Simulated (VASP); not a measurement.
Method: LDA (Ceperley-Alder, Perdew-Zunger), VASP's LDA PAW potentials (set 64) (plane waves; VASP 6.6.1).

VASP input:

**INCAR**
```
LASPH=T   ! aspherical one-centre terms
PREC=Accurate
ICHARG=11   ! fixed density
NELM=100
LMAXMIX=6   ! l cut-off of mixed one-centre charges
ISMEAR=0   ! Gaussian
ENCUT=520   ! plane-wave cut-off (eV)
EDIFF=1E-7
LWAVE=F
LCHARG=F
ALGO=Normal
SIGMA=0.05
SYSTEM=Pt
LREAL=F   ! projection in real space or not
LORBIT=11
```

POSCAR:
```
Pt
1.948020
  0.0000000000   1.0000000336   1.0000000336
  1.0000000336   0.0000000000   1.0000000336
  1.0000000336   1.0000000336   0.0000000000
Pt
1
Direct
  0.0000000000   0.0000000000   0.0000000000
```

### KPOINTS
```
k-points along high-symmetry lines
15
Line-mode
Reciprocal
  0.000000   0.000000   0.000000 ! GAMMA
  0.500000   0.000000   0.500000 ! X

  0.500000   0.000000   0.500000 ! X
  0.625000   0.250000   0.625000 ! U

  0.375000   0.375000   0.750000 ! K
  0.000000   0.000000   0.000000 ! GAMMA

  0.000000   0.000000   0.000000 ! GAMMA
  0.500000   0.500000   0.500000 ! L

  0.500000   0.500000   0.500000 ! L
  0.500000   0.250000   0.750000 ! W

  0.500000   0.250000   0.750000 ! W
  0.500000   0.000000   0.500000 ! X
```

POTCAR, in this order: Pt (LDA.64 set). Program: vasp_std. Read from the step before: CHGCAR.

The resulting files:

**OSZICAR**
```
       N       E                     dE             d eps       ncg     rms          rms(c)
DAV:   1     0.380850734117E+02    0.38085E+02   -0.55668E+03  1668   0.103E+03
DAV:   2    -0.689861227988E+01   -0.44984E+02   -0.43060E+02  1749   0.191E+02
DAV:   3    -0.731398983713E+01   -0.41538E+00   -0.40963E+00  1843   0.186E+01
DAV:   4    -0.731559000123E+01   -0.16002E-02   -0.16001E-02  1888   0.119E+00
DAV:   5    -0.731560277033E+01   -0.12769E-04   -0.12769E-04  1819   0.942E-02
DAV:   6    -0.731560291082E+01   -0.14049E-06   -0.13932E-06  1884   0.906E-03
DAV:   7    -0.731560291192E+01   -0.10991E-08   -0.16140E-08  1851   0.912E-04
   1 F= -.73156029E+01 E0= -.73151804E+01  d E =-.845073E-03
```

OUTCAR:
```
 val. band max:       11.7286807406   @ k =   0.5179   0.0357   0.5179

 cond. band min:      11.7430501430   @ k =   0.5804   0.1607   0.5804



 k-point     1 :       0.0000    0.0000    0.0000
  band No.  band energies     occupation
      1       1.0597      2.00000
      2       7.5861      2.00000
      3       7.5861      2.00000
      4       7.5861      2.00000
      5       9.8525      2.00000
      6       9.8525      2.00000
      7      26.0921      0.00000
      8      31.1279      0.00000
      9      31.1279      0.00000

 k-point     2 :       0.0357    0.0000    0.0357
  band No.  band energies     occupation
      1       1.1301      2.00000
      2       7.5381      2.00000
      3       7.6229      2.00000
      4       7.6229      2.00000
      5       9.7987      2.00000
      6       9.8714      2.00000
      7      26.2057      0.00000
      8      30.9096      0.00000
      9      31.1493      0.00000

 k-point     3 :       0.0714    0.0000    0.0714
  band No.  band energies     occupation
      1       1.3391      2.00000
      2       7.3992      2.00000
      3       7.7328      2.00000
      4       7.7328      2.00000
      5       9.6430      2.00000
      6       9.9276      2.00000
      7      26.5401      0.00000
      8      30.4267      0.00000
      9      31.1954      0.00000

 k-point     4 :       0.1071    0.0000    0.1071
  band No.  band energies     occupation
      1       1.6798      2.00000
      2       7.1828      2.00000
      3       7.9147      2.00000
      4       7.9147      2.00000
      5       9.4017      2.00000
      6      10.0191      2.00000
      7      27.0768      0.00000
      8      29.9289      0.00000
      9      31.2070      0.00000

 k-point     5 :       0.1429    0.0000    0.1429
  band No.  band energies     occupation
      1       2.1382      2.00000
      2       6.9083      2.00000
      3       8.1664      2.00000
      4       8.1664      2.00000
...
```

The density is held fixed in this step, so its total energy and stress have no physical meaning. Unless said otherwise, spin-orbit coupling is left out, though it shifts the bands of the heavy elements here.

Pt is a metal, so the "val. band max" and "cond. band min" in OUTCAR don't bound a gap: they are only the highest filled and lowest empty levels among the sampled points of the path. The Fermi level has to come from the run on a regular mesh.

The crystal is Pt in the fcc structure. It was relaxed first.
